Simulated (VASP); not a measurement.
These are r2SCAN meta-GGA, VASP's PBE PAW potentials (set 64) (plane waves; VASP) values and carry that method's errors.

Input for VASP

File KPOINTS:
```
Automatic mesh
0
Gamma
6 6 6
0 0 0
```

**POSCAR**
```
VGe3
1.0
  5.0565778012   0.0000000000   0.0000000000
  0.0000000000   5.0565778012   0.0000000000
  0.0000000000   0.0000000000   5.0565778012
Ge V
6 2
Cart
  1.2641444503   0.0000000000   2.5282889006
  2.5282889006   3.7924333509   0.0000000000
  3.7924333509   0.0000000000   2.5282889006
  2.5282889006   1.2641444503   0.0000000000
  0.0000000000   2.5282889006   3.7924333509
  0.0000000000   2.5282889006   1.2641444503
  0.0000000000   0.0000000000   0.0000000000
  2.5282889006   2.5282889006   2.5282889006
```

**INCAR**
```
# general
SYSTEM =VGe3
PREC   =Accurate
ENCUT  =400
LREAL  =.FALSE.
LASPH  =.TRUE.   # aspherical one-centre terms

# electronic loop
EDIFF  =1E-6   # SCF stop (eV)
NELM   =100
ALGO   =Normal
LMAXMIX=4   # l cut-off of mixed one-centre charges
LMIXTAU=.TRUE.

# smearing
ISMEAR =1
SIGMA  =0.1   # width (eV)

# functional
METAGGA=R2SCAN

# spin
ISPIN  =2
MAGMOM =6*-0.0 2*1.8

# ions
IBRION =2   # conjugate gradients
NSW    =60   # most ionic steps
ISIF   =3   # ions, shape and volume
EDIFFG =-0.02   # ionic stop

# output
LWAVE  =.FALSE.
LCHARG =.FALSE.
LORBIT =10
```

POTCAR, in this order: Ge_d V_sv (PBE.64 set). Program: vasp_std.

Output of the run:

File OSZICAR:
```
       N       E                     dE             d eps       ncg     rms          rms(c)
DAV:   1     0.130902439318E+04    0.13090E+04   -0.42051E+04  6628   0.397E+03
DAV:   2     0.136896289132E+03   -0.11721E+04   -0.11363E+04  5448   0.101E+03
DAV:   3    -0.104323542293E+03   -0.24122E+03   -0.23174E+03  5508   0.267E+02
DAV:   4    -0.126743749724E+03   -0.22420E+02   -0.21384E+02  6584   0.829E+01
DAV:   5    -0.127494142924E+03   -0.75039E+00   -0.74308E+00  6220   0.172E+01    0.271E+01
DAV:   6    -0.125834327041E+03    0.16598E+01   -0.88799E+01  6220   0.397E+01    0.379E+01
DAV:   7    -0.110614291691E+03    0.15220E+02   -0.63236E+01  6100   0.354E+01    0.896E+00
DAV:   8    -0.108540253106E+03    0.20740E+01   -0.57761E+00  6016   0.706E+00    0.469E+00
DAV:   9    -0.109101798465E+03   -0.56155E+00   -0.12875E+00  6016   0.408E+00    0.272E+00
DAV:  10    -0.109285804203E+03   -0.18401E+00   -0.40463E-01  6352   0.245E+00    0.139E+00
DAV:  11    -0.109398089897E+03   -0.11229E+00   -0.26372E-01  5832   0.212E+00    0.732E-01
DAV:  12    -0.109415484390E+03   -0.17394E-01   -0.43745E-02  5844   0.878E-01    0.313E-01
DAV:  13    -0.109420131640E+03   -0.46472E-02   -0.55326E-03  6264   0.262E-01    0.144E-01
DAV:  14    -0.109420504280E+03   -0.37264E-03   -0.99152E-04  6312   0.127E-01    0.829E-02
DAV:  15    -0.109420473837E+03    0.30443E-04   -0.58211E-04  5872   0.996E-02    0.609E-02
DAV:  16    -0.109420601400E+03   -0.12756E-03   -0.80903E-05  6132   0.410E-02    0.263E-02
DAV:  17    -0.109420636360E+03   -0.34960E-04   -0.31962E-05  5372   0.217E-02    0.757E-03
DAV:  18    -0.109420638284E+03   -0.19241E-05   -0.61859E-06  4964   0.109E-02    0.395E-03
DAV:  19    -0.109420637535E+03    0.74925E-06   -0.14564E-06  4296   0.460E-03
   1 F= -.10942064E+03 E0= -.10942000E+03  d E =-.109421E+03  mag=     3.7538
```

### OUTCAR
```
------------------------ aborting loop because EDIFF is reached ----------------------------------------
  FORCE on cell =-STRESS in cart. coord.  units (eV):
  Direction    XX          YY          ZZ          XY          YZ          ZX
  --------------------------------------------------------------------------------------
  Total        0.0007024      0.0007024      0.0007024     -0.0000000      0.0000000      0.0000000
  in kB        0.0087041      0.0087041      0.0087041     -0.0000000      0.0000000      0.0000000
  external PRESSURE =       0.0087041 kB  Pullay stress =       0.0000000 kB
  volume of cell :      129.29
      direct lattice vectors                 reciprocal lattice vectors
     5.056577801  0.000000000  0.000000000     0.197762210  0.000000000  0.000000000
     0.000000000  5.056577801  0.000000000     0.000000000  0.197762210  0.000000000
     0.000000000  0.000000000  5.056577801     0.000000000  0.000000000  0.197762210
 POSITION                                       TOTAL-FORCE (eV/Angst)
 -----------------------------------------------------------------------------------
      1.26414      0.00000      2.52829         0.000000      0.000000      0.000000
      2.52829      3.79243      0.00000         0.000000      0.000000     -0.000000
      3.79243      0.00000      2.52829        -0.000000     -0.000000     -0.000000
      2.52829      1.26414      0.00000        -0.000000     -0.000000      0.000000
      0.00000      2.52829      3.79243         0.000000      0.000000     -0.000000
      0.00000      2.52829      1.26414         0.000000      0.000000      0.000000
      0.00000      0.00000      0.00000        -0.000000     -0.000000      0.000000
      2.52829      2.52829      2.52829        -0.000000     -0.000000      0.000000
 -----------------------------------------------------------------------------------
    total drift:                                0.000000      0.000000     -0.000000
  FREE ENERGIE OF THE ION-ELECTRON SYSTEM (eV)
  ---------------------------------------------------
  free  energy   TOTEN  =      -109.4206375346 eV

  energy  without entropy=     -109.4187271802  energy(sigma->0) =     -109.42000075

 total charge

# of ion       s       p       d       tot
------------------------------------------
    1        1.175   1.112  10.056  12.343
    2        1.175   1.112  10.056  12.343
    3        1.175   1.112  10.056  12.343
    4        1.175   1.112  10.056  12.343
    5        1.175   1.112  10.056  12.343
    6        1.175   1.112  10.056  12.343
    7        2.193   6.137   3.062  11.393
    8        2.193   6.137   3.062  11.393
--------------------------------------------------
tot         11.436  18.949  66.458  96.843

 magnetization (x)

# of ion       s       p       d       tot
------------------------------------------
    1       -0.017  -0.035   0.004  -0.047
    2       -0.017  -0.035   0.004  -0.047
    3       -0.017  -0.035   0.004  -0.047
    4       -0.017  -0.035   0.004  -0.047
    5       -0.017  -0.035   0.004  -0.047
    6       -0.017  -0.035   0.004  -0.047
    7        0.031   0.030   1.757   1.819
    8        0.031   0.030   1.757   1.819
--------------------------------------------------
tot         -0.039  -0.148   3.539   3.353

 reached required accuracy - stopping structural energy minimisation
```
(Selected blocks of OUTCAR.)

The structure comes from an entry of the Crystallography Open Database listed as VGe3 (Pm-3n), which seems to have its two elements swapped: the known A15 compound is V3Ge, with V on the chain sites. This VGe3 cell is thus hypothetical, and the run shown has ferromagnetic order. The cell was relaxed first, which changed the volume by +19 % from the listed one, so that change is no measure of the functional's error. The start is the result of an earlier pass.
